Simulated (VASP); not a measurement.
A convergence study with VASP on Ti (hcp): a few settings are varied, all else stays as given below, so the limit is that of these other settings. The cell's lengths are 1 % over those of the tabulated start and one atom is moved, so it is off equilibrium.

```
CELL_PARAMETERS angstrom
      1.48975    -2.58032     0.00000
      1.48975     2.58032     0.00000
      0.00000     0.00000     4.72680
ATOMIC_POSITIONS crystal
  Ti 0.33333 0.66667 0.25000
  Ti 0.68701 0.35367 0.75000
```

Level of theory: LDA (Ceperley-Alder, Perdew-Zunger), VASP's LDA PAW potentials (set 64) (plane waves; VASP). The last row used: ADDGRID = .TRUE., 500 eV cut-off, 16×16×9 Γ-centred mesh, first-order Methfessel-Paxton smearing of 0.10 eV, potentials Ti_sv.

```
setting                                         E (eV/atom)  pressure (GPa)  largest force (eV/Å)  plane waves
----------------------------------------------  -----------  --------------  --------------------  -----------
ADDGRID = unset, ENCUT = 200, PREC = Low            -8.3507          -51.47                 0.108          248
ADDGRID = unset, ENCUT = 200, PREC = Normal      (withheld)      (withheld)                 0.111          248
ADDGRID = .TRUE., ENCUT = 200, PREC = Normal        -8.3503          -51.47                 0.111          248
ADDGRID = unset, ENCUT = 200, PREC = Accurate       -8.3693          -50.93                 0.111          248
ADDGRID = .TRUE., ENCUT = 200, PREC = Accurate      -8.3693          -50.94                 0.111          248
ADDGRID = unset, ENCUT = 300, PREC = Low            -8.4477          -12.55                 0.082          446
ADDGRID = unset, ENCUT = 300, PREC = Normal         -8.4472          -12.54                 0.084          446
ADDGRID = .TRUE., ENCUT = 300, PREC = Normal        -8.4473          -12.54                 0.084          446
ADDGRID = unset, ENCUT = 300, PREC = Accurate       -8.4471          -12.56                 0.084          446
ADDGRID = .TRUE., ENCUT = 300, PREC = Accurate      -8.4471      (withheld)                 0.084          446
ADDGRID = unset, ENCUT = 400, PREC = Low            -8.4546          -13.12                 0.081          683
ADDGRID = unset, ENCUT = 400, PREC = Normal         -8.4543          -13.11                 0.082          683
ADDGRID = .TRUE., ENCUT = 400, PREC = Normal        -8.4543          -13.11                 0.083          683
ADDGRID = unset, ENCUT = 400, PREC = Accurate       -8.4543          -13.11                 0.083          683
ADDGRID = .TRUE., ENCUT = 400, PREC = Accurate      -8.4543          -13.11                 0.083          683
ADDGRID = unset, ENCUT = 500, PREC = Low            -8.4610          -12.50                 0.081          947
ADDGRID = unset, ENCUT = 500, PREC = Normal         -8.4607          -12.49                 0.083          947
ADDGRID = .TRUE., ENCUT = 500, PREC = Normal        -8.4607          -12.49                 0.083          947
ADDGRID = unset, ENCUT = 500, PREC = Accurate       -8.4607          -12.50                 0.083          947
ADDGRID = .TRUE., ENCUT = 500, PREC = Accurate      -8.4607          -12.50                 0.083          947
```

What belongs in the gaps?

- ADDGRID = .TRUE., ENCUT = 300, PREC = Accurate, pressure (GPa): -12.57
- ADDGRID = unset, ENCUT = 200, PREC = Normal, E (eV/atom): -8.3502
- ADDGRID = unset, ENCUT = 200, PREC = Normal, pressure (GPa): -51.49

Left out are rungs that failed or repeat a setting and relaxations that didn't move; long series are thinned to 24 rows.

The compound is Ti in the hcp structure. The cell was not relaxed at this level, it is distorted from the ideal structure.
